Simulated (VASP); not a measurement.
# ZrGeSe (P1) in VASP: a series of runs, part 2 of 2

VASP 6.6.1. The steps go on from the part before.

## 3. Single point, PBE

INCAR reads:

```
SYSTEM = ZrGeSe
PREC     = Accurate       ! precision mode
ENCUT    = 520            ! plane-wave cutoff, eV
EDIFF    = 1E-6           ! SCF threshold, eV
ISMEAR   = -1             ! smearing method
SIGMA    = 0.1            ! smearing width, eV
LREAL    = .FALSE.        ! projectors in reciprocal space
LASPH    = .TRUE.         ! aspherical terms in the spheres
NELM     = 100            ! most SCF steps
ALGO     = Normal         ! electronic algorithm
ISIF     = 2              ! what is computed and relaxed
LWAVE    = .FALSE.        ! write WAVECAR
LCHARG   = .FALSE.        ! write CHGCAR
GGA      = PE             ! functional
NBANDS   = 41             ! bands
```

KPOINTS reads:

```
Automatic mesh
0
G
  4 4 2
  0 0 0
```

POSCAR reads:

```
ZrGeSe
1.0
    3.7607170000     -0.0114350000     -0.0210400000
   -0.0114350000      3.6710770000     -0.0436520000
   -0.0469840000     -0.0974770000      8.3324280000
Ge Zr Se
2 2 2
Direct
    0.0658965942      0.9948067846      0.0125750586
    0.4785326136      0.4911042044      0.9989774897
    0.9453355666      0.4358031688      0.2490236388
    0.5290655104      0.9863030400      0.7093113362
    0.0566860066      0.4112265637      0.6337615561
    0.5341653524      0.9571227418      0.3425639155
```

Potentials or basis: VASP PAW PBE potentials, release 64 (Ge_d, Zr_sv, Se).

The run is started by

```
> cat potpaw_PBE.64/Ge_d/POTCAR potpaw_PBE.64/Zr_sv/POTCAR potpaw_PBE.64/Se/POTCAR > POTCAR
> mpirun -np 1 vasp_std > vasp.out
```

OUTCAR:

```text
SYSTEM = ZrGeSe
   PREC = Accurate
   ENCUT = 520
   EDIFF = 1E-6
   ISMEAR = -1
   LREAL = .FALSE.
   LASPH = .TRUE.
   NELM = 100
   ISIF = 2
   GGA = PE

 ion  position               nearest neighbor table
   1  0.066  0.995  0.013-   2 2.39   2 2.42   3 2.57   2 2.87   2 2.87   3 2.92   4 3.08   4 3.22

   2  0.479  0.491  0.999-   1 2.39   1 2.42   3 2.72   1 2.87   1 2.87   3 2.92   4 3.02   4 3.06

   3  0.945  0.436  0.249-   6 2.48   1 2.57   6 2.58   2 2.72   1 2.92   2 2.92   6 2.95   6 3.00
                             5 3.23
   4  0.529  0.986  0.709-   5 2.46   5 2.61   5 2.81   5 2.97   2 3.02   6 3.06   2 3.06   1 3.08
                             1 3.22
   5  0.057  0.411  0.634-   4 2.46   4 2.61   4 2.81   4 2.97   3 3.23
   6  0.534  0.957  0.343-   3 2.48   3 2.58   3 2.95   3 3.00   4 3.06

  LATTYP: Found a triclinic cell.
 ALAT       =     9.0265074817
 B/A-ratio  =     0.4067303256
 C/A-ratio  =     0.4166387994
 COS(alpha) =     0.0060884248
 COS(beta)  =     0.0128128992
 COS(gamma) =     0.3849727463

  Lattice vectors:

 A1 = (  -0.0584190000,   3.5736000000,   8.2887760000)
 A2 = (  -0.0114350000,   3.6710770000,  -0.0436520000)
 A3 = (  -3.7607170000,   0.0114350000,   0.0210400000)

Analysis of symmetry for initial positions (statically):
=====================================================================
 Subroutine PRICEL returns:
 Original cell was already a primitive cell.

 Routine SETGRP: Setting up the symmetry group for a
 triclinic supercell.

 Subroutine GETGRP returns: Found  1 space group operations
 (whereof  1 operations were pure point group operations)
 out of a pool of  2 trial point group operations.

The static configuration has the point symmetry C_1 .

Analysis of symmetry for dynamics (positions and initial velocities):
=====================================================================
 Subroutine PRICEL returns:
 Original cell was already a primitive cell.

 Routine SETGRP: Setting up the symmetry group for a
 triclinic supercell.

 Subroutine GETGRP returns: Found  1 space group operations
 (whereof  1 operations were pure point group operations)
 out of a pool of  2 trial point group operations.

The dynamic configuration has the point symmetry C_1 .

 Subroutine INISYM returns: Found  1 space group operations
 (whereof  1 operations are pure point group operations),
 and found     1 'primitive' translations

----------------------------------------------------------------------------------------

                                     Primitive cell

  volume of cell :     115.0157

  direct lattice vectors                    reciprocal lattice vectors
     3.760717000 -0.011435000 -0.021040000     0.265917758  0.000846252  0.001509328
    -0.011435000  3.671077000 -0.043652000     0.000846251  0.272440216  0.003191917
    -0.046984000 -0.097477000  8.332428000     0.000675895  0.001429399  0.120033571

  length of vectors
     3.760793240  3.671354327  8.333130602     0.265923388  0.272460228  0.120043985

  position of ions in fractional coordinates (direct lattice)
[... 38 lines left out ...]
 ===========================================

 Found     20 irreducible k-points:

 Following reciprocal coordinates:
            Coordinates               Weight
  0.000000  0.000000  0.000000      1.000000
  0.250000  0.000000  0.000000      2.000000
  0.500000  0.000000  0.000000      1.000000
  0.000000  0.250000  0.000000      2.000000
  0.250000  0.250000  0.000000      2.000000
  0.500000  0.250000  0.000000      2.000000
[... 12 lines left out ...]
  0.250000  0.500000  0.500000      2.000000
  0.500000  0.500000  0.500000      1.000000
   k-points           NKPTS =     20   k-points in BZ     NKDIM =     20   number of bands    NBANDS=     41
   number of dos      NEDOS =    301   number of ions     NIONS =      6
   total plane-waves  NPLWV =  50176
   dimension x,y,z NGX =    28 NGY =   28 NGZ =   64
   dimension x,y,z NGXF=    56 NGYF=   56 NGZF=  128
   ions per type =               2   2   2
   NGX,Y,Z   is equivalent  to a cutoff of  12.38, 12.68, 12.77 a.u.
   NGXF,Y,Z  is equivalent  to a cutoff of  24.75, 25.36, 25.54 a.u.
 SYSTEM =  ZrGeSe
   PREC   = accura    normal or accurate (medium, high low for compatibility)
   ISTART =      0    job   : 0-new  1-cont  2-samecut
   ICHARG =      2    charge: 1-file 2-atom 10-const
   ISPIN  =      1    spin polarized calculation?
   LNONCOLLINEAR =      F non collinear calculations
   LSORBIT =      F    spin-orbit coupling
   LASPH  =      T    aspherical Exc in radial PAW
   ENCUT  =  520.0 eV  38.22 Ry    6.18 a.u.   6.99  6.83 15.49*2*pi/ulx,y,z
   NELM   =    100;   NELMIN=  2; NELMDL= -5     # of ELM steps
   EDIFF  = 0.1E-05   stopping-criterion for ELM
   LREAL  =      F    real-space projection
   EDIFFG = 0.1E-04   stopping-criterion for IOM
   NSW    =      0    number of steps for IOM
   IBRION =     -1    ionic relax: 0-MD 1-quasi-New 2-CG
   NFREE  =      0    steps in history (QN), initial steepest desc. (CG)
   ISIF   =      2    stress and relaxation
   ISYM   =      2    0-nonsym 1-usesym 2-fastsym
   POTIM  = 0.5000    time-step for ionic-motion
   TEBEG  =    0.0;   TEEND  =   0.0 temperature during run
   PSTRESS=    0.0 pullay stress
   NELECT =      64.0000    total number of electrons
   NUPDOWN=      -1.0000    fix difference up-down
   EMIN   =  10.00;   EMAX   =-10.00  energy-range for DOS
   EFERMI =   0.00;   METHOD = LEGACY
   ISMEAR =    -1;   SIGMA  =   0.10  broadening in eV -4-tet -1-fermi 0-gaus
   EFERMI_NEDOS =   21; number of points for ismear=-14 and -15
   IALGO  =     38    algorithm
   IMIX   =      4    mixing-type and parameters
     AMIX     =   0.40;   BMIX     =  1.00
     AMIX_MAG =   1.60;   BMIX_MAG =  1.00
  volume/ion in A,a.u.               =      19.17       129.36
  Fermi-wavevector in a.u.,A,eV,Ry     =   1.346529  2.544571 24.669273  1.813140
  Thomas-Fermi vector in A             =   2.474354
   LORBIT       =      0    0 simple, 1 ext, 2 COOP (PROOUT), +10 PAW based schemes
   GGA     = PE    functional components
   LHFCALC =     F    Hartree Fock is set to
   AEXX    =    0.0000 exact exchange contribution
   IVDW    =     0    specifies the selected vdW correction
   LEPSILON=     F    determine dielectric tensor
   LRPA    =     F    only Hartree local field effects (RPA)
 non-spin polarized calculation
  energy-cutoff  :      520.00
  volume of cell :      115.02
 maximum number of plane-waves:      3114
   NGX = 13   NGY = 13   NGZ = 31

 number of electron      63.9999995 magnetization

 Free energy of the ion-electron system (eV)
  ---------------------------------------------------
  ext. energy  EPLUGINS =         0.00000000
  ---------------------------------------------------
  free energy    TOTEN  =       -37.29207000 eV

  energy without entropy =      -37.24953360  energy(sigma->0) =      -37.27080180

 E-fermi :   8.4744     XC(G=0): -11.2149

 val. band max:        8.4580241468   @ k =   0.5000   0.0000   0.0000
 cond. band min:       8.5664872948   @ k =   0.5000  -0.0000   0.5000
 fundamental gap:      0.1084631481
 Fermi energy:         8.4744138250

 k-point     1 :       0.0000    0.0000    0.0000
  band No.  band energies     occupation
      1     -41.3886      2.00000
      2     -40.9532      2.00000
      3     -19.4524      2.00000
      4     -19.4273      2.00000
      5     -19.3811      2.00000
      6     -19.1137      2.00000
[... 869 lines left out ...]
     40      11.5031      0.00000
     41      12.1789      0.00000

------------------------ aborting loop because EDIFF is reached ----------------------------------------

  FORCE on cell =-STRESS in cart. coord.  units (eV):
  Direction    XX          YY          ZZ          XY          YZ          ZX
  --------------------------------------------------------------------------------------
  -------------------------------------------------------------------------------------
  Total        8.0111823     10.8579917      3.5417077     -0.3634617      0.9147862      0.4885615
  in kB      111.5963241    151.2525758     49.3362335     -5.0630473     12.7430353      6.8056951
  external PRESSURE =     104.0617111 kB  Pullay stress =       0.0000000 kB

 VOLUME and BASIS-vectors are now :
 -----------------------------------------------------------------------------
  energy-cutoff  :      520.00
  volume of cell :      115.02
      direct lattice vectors                 reciprocal lattice vectors
     3.760717000 -0.011435000 -0.021040000     0.265917758  0.000846252  0.001509328
    -0.011435000  3.671077000 -0.043652000     0.000846251  0.272440216  0.003191917
    -0.046984000 -0.097477000  8.332428000     0.000675895  0.001429399  0.120033571

 POSITION                                       TOTAL-FORCE (eV/Angst)
 -----------------------------------------------------------------------------------
      0.23585      3.65003      0.05997        -1.610378     -1.259629     -2.257906
      1.74707      1.70003      8.29240         1.401517      0.090357     -1.143884
      3.53846      1.56478      2.03606         3.037067      1.648247      0.606356
      1.94506      3.54560      5.85610         1.002683     -2.064086      2.554459
      0.17870      1.44722      5.26163        -1.416322      2.355351     -1.766799
      1.98181      3.47417      2.80137        -2.414568     -0.770240      2.007773
 -----------------------------------------------------------------------------------
    total drift:                               -0.002019     -0.000079      0.002378

  FREE ENERGIE OF THE ION-ELECTRON SYSTEM (eV)
  ---------------------------------------------------
  free  energy   TOTEN  =       -37.2920700019 eV

  energy  without entropy=      -37.2495336016  energy(sigma->0) =      -37.27080180
```

Run time: 49 s. Hardware: 1 thread of Intel Xeon 6975P-C (Granite Rapids), shared host; peak memory 0.26 GiB.

What came out:

| Item | Value |
| --- | --- |
| Free energy | -37.2921 eV |
| Pressure | 10.4 GPa |
| Largest force | 3.508 eV/Å |
| Band gap on the k mesh | zero (bands 32 and 33 overlap by 0.35 eV) |

Forces in eV/Å, atoms in the order of the input:
```
Ge  -1.610 -1.260 -2.258
Ge   1.402  0.090 -1.144
Zr   3.037  1.648  0.606
Zr   1.003 -2.064  2.554
Se  -1.416  2.355 -1.767
Se  -2.415 -0.770  2.008
```

Levels at points of the mesh, in eV from the Fermi level:
```
           k point  band 30  band 31  band 32  band 33  band 34  band 35
(0.00, 0.00, 0.00)    -2.32    -1.16    -0.93    -0.19     0.89     1.23
(0.50, 0.00, 0.00)    -0.81    -0.73    -0.02     0.83     1.05     1.47
(0.00, 0.50, 0.00)    -1.08    -1.00    -0.15     0.52     1.16     1.21
(0.50, 0.50, 0.00)    -3.62    -2.15    -1.86     1.60     1.99     2.16
(0.00, 0.00, 0.50)    -2.46    -2.13    -1.29    -0.13     0.97     1.16
(0.50, 0.00, 0.50)    -0.75    -0.47     0.09     0.55     0.92     1.53
(0.00, 0.50, 0.50)    -0.95    -0.88     0.16     0.59     0.88     1.50
(0.50, 0.50, 0.50)    -3.17    -2.08    -1.94     1.01     1.65     2.09
```

Caveat: the k points lie up to 0.43 Å⁻¹ apart; forces of over 1 eV/Å act on the atoms, so gaps and moduli don't describe the material at rest.

## 4. Single point, PBE

INCAR reads:

```
PREC = Accurate
ENCUT = 520
EDIFF = 1E-6
ISMEAR = -1
SIGMA = 0.1
LREAL = F
LASPH = T
NELM = 100
ALGO = Normal
ISIF = 2
LWAVE = F
LCHARG = F
GGA = PE
NBANDS = 41
```

KPOINTS reads:

```
regular mesh
0
Gamma
  4 4 2
```

POSCAR reads:

```
ZrGeSe
1.0
    3.7607170000     -0.0114350000     -0.0210400000
   -0.0114350000      3.6710770000     -0.0436520000
   -0.0469840000     -0.0974770000      8.3324280000
Ge Zr Se
2 2 2
Direct
    0.0651531087      0.9969826584     -0.0033435502
    0.4870910080      0.4859767914      0.9959409495
    0.9668958344      0.4385126752      0.2561767643
    0.5188241810      0.9831929647      0.7159055440
    0.0636303433      0.4282446861      0.6298470889
    0.5069584725      0.9432818080      0.3480316354
```

The run is started by

```
> cat potpaw_PBE.64/Ge_d/POTCAR potpaw_PBE.64/Zr_sv/POTCAR potpaw_PBE.64/Se/POTCAR > POTCAR
> mpirun -np 1 vasp_std > vasp.out
```

It took 46 s on 1 thread of Intel Xeon 6975P-C (Granite Rapids), shared host; peak memory 0.26 GiB.

Results (log left out):

- Free energy: -38.2373 eV
- Pressure: 6.5 GPa
- Largest force: 2.971 eV/Å
- Band gap on the k mesh: zero (bands 32 and 33 overlap by 0.65 eV)

Forces in eV/Å, atoms in the order of the input:
```
Ge  -1.673 -0.976 -0.898
Ge   1.353  0.219 -0.429
Zr   1.323  0.631 -0.404
Zr   1.502 -1.508  1.977
Se  -1.867  1.645 -1.623
Se  -0.638 -0.012  1.377
```

Stress tensor (GPa, compression positive):
```
 7.11 -0.91  1.79
-0.91 10.43  1.33
 1.79  1.33  1.95
```

Levels at points of the mesh, in eV from the Fermi level:
```tsv
k point	band 28	band 29	band 30	band 31	band 32	band 33	band 34	band 35	band 36	band 37
(0.00, 0.00, 0.00)	-2.58	-2.40	-2.22	-1.41	-0.88	-0.42	0.95	0.97	1.18	1.20
(0.50, 0.00, 0.00)	-3.59	-1.69	-0.93	-0.78	0.11	0.72	1.03	1.59	1.76	2.13
(0.00, 0.50, 0.00)	-3.36	-1.46	-1.28	-0.78	-0.20	0.60	1.08	1.46	1.66	2.40
(0.50, 0.50, 0.00)	-4.06	-3.72	-3.63	-2.22	-1.98	1.80	2.19	2.34	2.52	2.59
(0.00, 0.00, 0.50)	-2.54	-2.48	-2.35	-2.19	-1.65	-0.17	0.96	1.00	1.24	1.44
(0.50, 0.00, 0.50)	-3.70	-1.72	-1.01	-0.55	0.24	0.69	1.04	1.71	2.08	2.30
(0.00, 0.50, 0.50)	-4.01	-1.70	-1.16	-0.67	0.06	0.91	0.97	1.65	2.06	2.20
(0.50, 0.50, 0.50)	-3.92	-3.29	-3.20	-2.22	-1.96	1.22	1.57	2.29	2.44	2.52
```

Caveat: the k points lie up to 0.43 Å⁻¹ apart, too coarse for converged energies and pressures of a metal; forces of over 1 eV/Å act on the atoms, so gaps and moduli don't describe the material at rest.

## 5. Molecular dynamics, PBE

INCAR reads:

```
SYSTEM = ZrGeSe
  PREC = Accurate
  ENCUT = 520
  EDIFF = 1E-5
  ISMEAR = -1
  SIGMA = 0.1
  LREAL = .FALSE.
  LASPH = .TRUE.
  NELM = 100
  ALGO = Normal
  ISIF = 2
  LWAVE = .FALSE.
  LCHARG = .FALSE.
  GGA = PE
  IBRION = 0
  NSW = 20
  POTIM = 1.5
  TEBEG = 1200.0
  TEEND = 1200.0
  ISYM = 0
  NELMIN = 4
  RANDOM_SEED = 718457 0 0
  MDALGO = 2
  SMASS = 0
```

KPOINTS reads:

```
Automatic mesh
0
G
  4 4 2
  0 0 0
```

POSCAR reads:

```
ZrGeSe
1.0
    3.7607170000     -0.0114350000     -0.0210400000
   -0.0114350000      3.6710770000     -0.0436520000
   -0.0469840000     -0.0974770000      8.3324280000
Ge Zr Se
2 2 2
Direct
    0.0513120000      0.9751140000      0.0365730000
    0.4725140000      0.5028340000      0.9992950000
    0.9246190000      0.4478830000      0.2359020000
    0.5580790000      0.9746560000      0.7037430000
    0.0308110000      0.3961310000      0.6353950000
    0.5694050000      0.9790420000      0.3401570000
```

The run is started by

```
> cat potpaw_PBE.64/Ge_d/POTCAR potpaw_PBE.64/Zr_sv/POTCAR potpaw_PBE.64/Se/POTCAR > POTCAR
> mpirun -np 1 vasp_std > vasp.out
```

Run time: 4.4 min. Hardware: 1 thread of Intel Xeon 6975P-C (Granite Rapids), shared host; peak memory 0.35 GiB.

Step by step:
```tsv
step	potential energy change (eV)	largest force (eV/Å)	pressure (GPa)	volume (Å³)	temperature (K)
1	0.0000	5.3715	17.10	115.02	1163
2	0.0885	5.6066	17.26	115.02	1064
3	0.1534	5.8225	17.66	115.02	967
4	0.1922	6.0086	17.74	115.02	915
5	0.2024	6.1562	17.72	115.02	912
6	0.1823	6.2654	17.60	115.02	962
7	0.1305	6.3269	17.33	115.02	1067
8	0.0466	6.3392	16.96	115.02	1227
9	-0.0692	6.2935	16.43	115.02	1441
10	-0.2151	6.1897	15.83	115.02	1700
11	-0.3879	6.0211	15.11	115.02	1986
12	-0.5828	5.7907	14.33	115.02	2273
13	-0.7930	5.4946	13.47	115.02	2530
14	-1.0107	5.1481	12.58	115.02	2720
15	-1.2279	4.7595	11.69	115.02	2814
16	-1.4371	4.3525	10.81	115.02	2800
17	-1.6326	3.9404	10.00	115.02	2684
18	-1.8105	3.5416	9.25	115.02	2486
19	-1.9691	3.1634	8.57	115.02	2237
20	-2.1085	2.8166	8.00	115.02	1968
```

Caveat: the k points lie up to 0.43 Å⁻¹ apart.

## 6. Summary

```tsv
task	cell	gap on the mesh (eV)	pressure (GPa)	largest force (eV/Å)
single point	as given, atomic positions A	none	15.2	5.25
single point	as given, atomic positions B	none	10.4	3.51
single point	as given, atomic positions C	none	6.5	2.97
molecular dynamics	as given, atomic positions D	-	-	-
```

Alike in all rows: level PBE; potentials or basis VASP PAW PBE potentials, release 64 (Ge_d, Zr_sv, Se); no spin polarisation; k mesh 4 × 4 × 2; cutoff (eV) 520; smearing fermi-dirac 0.1 eV.

Caveats: all runs use coarse meshes; forces of over 1 eV/Å act on the atoms, so gaps and moduli don't describe the material at rest (at least some runs).

Total energies depend on the potentials used, so only differences within one code and one set of settings carry meaning.
